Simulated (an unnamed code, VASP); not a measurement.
# BAs (honeycomb BAs, 2 layers, AB stacking) in two plane-wave programs, part 2 of 2

Aim: how closely do two programs agree when they are given the same cell, functional and k mesh? Of the first pair: The structure shown is the start of the unnamed-code relaxation below; VASP solves that cell, so the two are compared at the walk's first step.

VASP 6.6.1 and the unnamed code.

So far: The structure; the unnamed code: relaxation, PBE with D3(BJ); VASP: single point, PBE with D3(BJ), start cell, pair 1.

### 3. VASP: single point, PBE with D3(BJ), start cell, pair 1 (continued)

Level of this step: PBE with D3(BJ); plane waves and PAW (As, B) (VASP).

Numbers of over 12 decimals in the logs are rounded to 6 here.

Parts of OUTCAR (step 3):

```text
ion  position               nearest neighbor table
   1  0.667  0.333  0.419-   3 1.96   3 1.96   3 1.96
   2  0.000  0.000  0.581-   4 1.96   4 1.96   4 1.96
   3  0.333  0.667  0.419-   1 1.96   1 1.96   1 1.96
   4  0.667  0.333  0.581-   2 1.96   2 1.96   2 1.96

  LATTYP: Found a hexagonal cell.
 ALAT       =     3.3900000000
 C/A-ratio  =     5.9882005900

 Subroutine GETGRP returns: Found  6 space group operations
 (whereof  6 operations were pure point group operations)

The static configuration has the point symmetry C_3v.

 Found     19 irreducible k-points:

   k-points           NKPTS =     19   k-points in BZ     NKDIM =     19   number of bands    NBANDS=     14

   dimension x,y,z NGX =    24 NGY =   24 NGZ =  140
   dimension x,y,z NGXF=    48 NGYF=   48 NGZF=  280

   ENCUT  =  420.0 eV  30.87 Ry    5.56 a.u.   5.66  5.66 33.92*2*pi/ulx,y,z

   NELECT =      16.0000    total number of electrons

 k-points in reciprocal lattice and weights: Automatic mesh
   0.00000000  0.00000000  0.00000000       0.007
   0.08333333 -0.00000000  0.00000000       0.042
   0.16666667  0.00000000  0.00000000       0.042
   0.25000000 -0.00000000  0.00000000       0.042
   0.33333333 -0.00000000  0.00000000       0.042
   0.41666667 -0.00000000  0.00000000       0.042
   0.50000000 -0.00000000  0.00000000       0.021
   0.08333333  0.08333333  0.00000000       0.042
   0.16666667  0.08333333  0.00000000       0.083
[...]
0.33333333  0.25000000  0.00000000       0.083
   0.33333333  0.33333333  0.00000000       0.014

 dipolmoment           0.000000      0.000000      0.011153 electrons x Angstroem

 average (electrostatic) potential at core
       1 -56.8109       2 -56.5302       3 -35.2369       4 -35.1795

 E-fermi :  -1.7830

 k-point     1 :       0.0000    0.0000    0.0000
  band No.  band energies     occupation
    ...
      4      -4.9091      2.00000
      5      -3.7250      2.00000
      6      -3.7250      2.00000
      7      -3.5362      2.00000
      8      -3.5362      2.00000
      9       1.3530      0.00000
     10       1.7104      0.00000
     11       1.8693      0.00000
     12       2.4259      0.00000
     13       2.5540      0.00000
    ...

 k-point     2 :       0.0833   -0.0000    0.0000
  band No.  band energies     occupation
    ...
      4      -4.8096      2.00000
      5      -4.3785      2.00000
      6      -4.1543      2.00000
      7      -3.9455      2.00000
      8      -3.7335      2.00000
      9       1.5446      0.00000
     10       1.8656      0.00000
     11       1.9896      0.00000
     12       2.5364      0.00000
     13       2.7790      0.00000
    ...

 k-point     3 :       0.1667    0.0000    0.0000
  band No.  band energies     occupation
    ...
      4      -5.7884      2.00000
      5      -5.5061      2.00000
      6      -4.4951      2.00000
      7      -4.4468      2.00000
      8      -4.2014      2.00000
      9       1.2631      0.00000
     10       1.6969      0.00000
     11       2.2808      0.00000
     12       2.8460      0.00000
     13       3.4004      0.00000
    ...

 Edisp (eV)   -0.79076

  Total      -0.72693    -0.72693     0.80667     0.00000     0.00000     0.00000
  in kB      -5.76468    -5.76468     6.39703     0.00000     0.00000     0.00000
  external pressure =       -1.71 kB  Pullay stress =        0.00 kB

  energy-cutoff  :      420.00
  volume of cell :      202.03
      direct lattice vectors                 reciprocal lattice vectors
     3.390000000  0.000000000  0.000000000     0.294985251  0.170309821  0.000000000
    -1.695000000  2.935826000  0.000000000     0.000000000  0.340619642  0.000000000
     0.000000000  0.000000000 20.300000000     0.000000000  0.000000000  0.049261084

 POSITION                                       TOTAL-FORCE (eV/Angst)
 -----------------------------------------------------------------------------------
      1.69500      0.97861      8.50000         0.000000     -0.000000     -0.059250
     -0.00000      0.00000     11.80000         0.000000     -0.000000      0.253471
      0.00000      1.95722      8.50000        -0.000000     -0.000000     -0.190159
      1.69500      0.97861     11.80000        -0.000000      0.000000     -0.004062
 -----------------------------------------------------------------------------------
    total drift:                                0.000001     -0.000143     -0.000124

  FREE ENERGIE OF THE ION-ELECTRON SYSTEM (eV)
  ---------------------------------------------------
  free  energy   TOTEN  =       -21.9585077998 eV

  energy  without entropy=      -21.9584342598  energy(sigma->0) =      -21.95847103

 vacuum level on the upper side and lower side of the slab         3.013         2.810

 total charge
# of ion       s       p       d       tot
------------------------------------------
    1        1.170   1.690   0.073   2.934
    2        1.165   1.712   0.071   2.948
    3        0.680   1.157   0.000   1.837
    4        0.684   1.144   0.000   1.828
--------------------------------------------------
tot          3.699   5.703   0.144   9.546

[... 3 further parts left out ...]
```

### 4. Side by side

Known differences besides the potentials themselves: the data sets hold 36 valence electrons in the unnamed code (on its default PAW (the set named soft_2) files) and 16 in VASP. Total energies have different zeros and are not compared.

Forces (eV/Å; atoms numbered as in POSCAR):

| atom | unnamed code x, y, z | VASP x, y, z |
| --- | --- | --- |
| As1 | 0.000, 0.000, -0.059 | 0.000, 0.000, -0.059 |
| As2 | 0.000, 0.000, 0.253 | 0.000, 0.000, 0.253 |
| B3 | 0.000, 0.000, -0.189 | 0.000, 0.000, -0.190 |
| B4 | 0.000, 0.000, -0.005 | 0.000, 0.000, -0.004 |

The forces differ by 0.4 meV/Å r.m.s., which is 0.4 % of the r.m.s. force of 0.093 eV/Å (both taken over all components). Where the cell holds vacuum, a pressure given here is an average over it and none of the material.

### 5. The unnamed code: relaxation, PBE with D3(BJ)

This run makes the geometry at which the two programs are then compared.

The structure compared here is the end of the unnamed-code relaxation.

This is the run of step 2 again, met here at its other cell.

### 6. VASP: single point, PBE with D3(BJ), cell relaxed in part, pair 2

The same cell, functional, mesh and smearing now go to VASP, with its own data sets.

Contents of INCAR:

```
SYSTEM = BAs
PREC = Accurate
ENCUT = 500
EDIFF = 1E-06
NELM = 120
ISMEAR = -1
SIGMA = 0.05
LREAL = .FALSE.
ALGO = Normal
GGA = PE
IVDW = 12
NBANDS = 14
LORBIT = 11
LWAVE = .FALSE.
LCHARG = .FALSE.
ISIF = 2
LDIPOL = .TRUE.
IDIPOL = 3
DIPOL = 0.5 0.5 0.5
LVHAR = .TRUE.
LASPH = .TRUE.
GGA_COMPAT = .FALSE.
EFERMI = MIDGAP
NELMDL = -8
```

Contents of POSCAR:

```
BAs
1.0
    3.3705843692      0.0000000000      0.0000000000
   -1.6852921846      2.9190116893      0.0000000000
    0.0000000000      0.0000000000     20.3000000000
As B
2 2
Direct
    0.6666666667      0.3333333333      0.4118543004
    0.0000000000      1.0000000000      0.5905981048
    0.3333333334      0.6666666666      0.4093370963
    0.6666666667      0.3333333333      0.5882104985
```

Contents of KPOINTS:

```
Automatic mesh
0
Gamma
12 12 1
0 0 0
```

PAW data sets: As and B (PBE family, release 64).

Run with:

```
$ mpirun -np 1 vasp_std
```

Log:

```text
[... set-up lines as in an earlier step ...]
 entering main loop
       N       E                     dE             d eps       ncg     rms          rms(c)
DAV:   1     0.917719708551E+02    0.91772E+02   -0.51679E+03   532   0.809E+02
DAV:   2    -0.123934002241E+02   -0.10417E+03   -0.95588E+02   832   0.150E+02
DAV:   3    -0.223925908329E+02   -0.99992E+01   -0.98674E+01   700   0.544E+01
DAV:   4    -0.226200307685E+02   -0.22744E+00   -0.22700E+00   696   0.956E+00
[...]
DAV:  23    -0.212484156464E+02   -0.23699E-05   -0.91182E-08   524   0.190E-03    0.934E-04
DAV:  24    -0.212484218513E+02   -0.62048E-05   -0.25655E-07   434   0.198E-03    0.431E-04
DAV:  25    -0.212484227627E+02   -0.91141E-06   -0.54728E-08   518   0.804E-04
   1 F= -.21999277E+02 E0= -.21999258E+02  d E =-.379668E-04
```

Hardware: 1 MPI rank of AMD EPYC 9R45 (Zen 5), shared host.

OUTCAR, selected parts (step 6):

```text
 Edisp (eV)   -0.75085

  Total       0.43579     0.43579    -0.03180     0.00000     0.00000     0.00000
  in kB       3.49584     3.49584    -0.25508     0.00000     0.00000     0.00000
  external pressure =        2.25 kB  Pullay stress =        0.00 kB

 POSITION                                       TOTAL-FORCE (eV/Angst)
 -----------------------------------------------------------------------------------
      1.68529      0.97300      8.36064        -0.000000     -0.000000      0.004365
      0.00000      0.00000     11.98914        -0.000000     -0.000000     -0.001647
      0.00000      1.94601      8.30954        -0.000000      0.000000      0.000484
      1.68529      0.97300     11.94067         0.000000     -0.000000     -0.003201
 -----------------------------------------------------------------------------------
    total drift:                               -0.000000      0.000000     -0.000289

  FREE ENERGIE OF THE ION-ELECTRON SYSTEM (eV)
  ---------------------------------------------------
  free  energy   TOTEN  =       -21.9992769231 eV

  energy  without entropy=      -21.9992389563  energy(sigma->0) =      -21.99925794

[... 1 part as in an earlier step ...]

[... 2 further parts left out ...]
[key lines of the parts left out:]
E-fermi :  -1.6869
```

### 7. Comparison

What differs besides the data sets and the points named for the pairs above, as far as they apply: the data sets hold 36 valence electrons in the unnamed code (on its default PAW (the set named soft_2) files) and 16 in VASP; the cutoff is 420 eV in the unnamed code and 500 eV in VASP; the unnamed code's pressure holds a Pulay correction, VASP's none. Total energies have different zeros and are not compared.

Compared:

| quantity | unnamed code | VASP | difference |
| --- | --- | --- | --- |
| pressure (GPa) | 0.01 | 0.22 | -0.21 |
| gap on the k mesh (eV) | 0.651 | 0.642 | +0.008 |

The largest component of a force difference here is 4 meV/Å. A gap on the mesh is an upper bound, since the band edges may lie between its points. Where the cell holds vacuum, a pressure given here is an average over it and none of the material.

### 8. Outcome

```
r.m.s. force difference (single point, PBE with D3(BJ), start cell, pair 1)                   : 0.38 meV/Å
difference in gap on the k mesh (single point, PBE with D3(BJ), cell relaxed in part, pair 2) : 0.0084 eV
```

In words: The difference in gap on the k mesh is 0.0084 eV (single point, PBE with D3(BJ), cell relaxed in part, pair 2), within the 0.08 eV picked in this series as the mark of a large difference. The data sets hold unlike numbers of valence electrons (36 in the unnamed code and 16 in VASP), so part of the differences may come from the potentials. How closely two codes agree says nothing of how well the functional describes the real material.

[Lines on the potential files, build, host, timing and source positions are cut from VASP's logs without a mark.]

[Logs are printed without paths, hosts, clocks, repeated set-up lines and the standing remarks that a program may print on its own settings, such as how far it seeks lower states.]

[Hosts, paths, dates, database ids (printed as entryN), source tags and the programs' standing remarks are cut or masked in the printed files.]

[VASP runs that did not converge can be left out without a line of their own.]
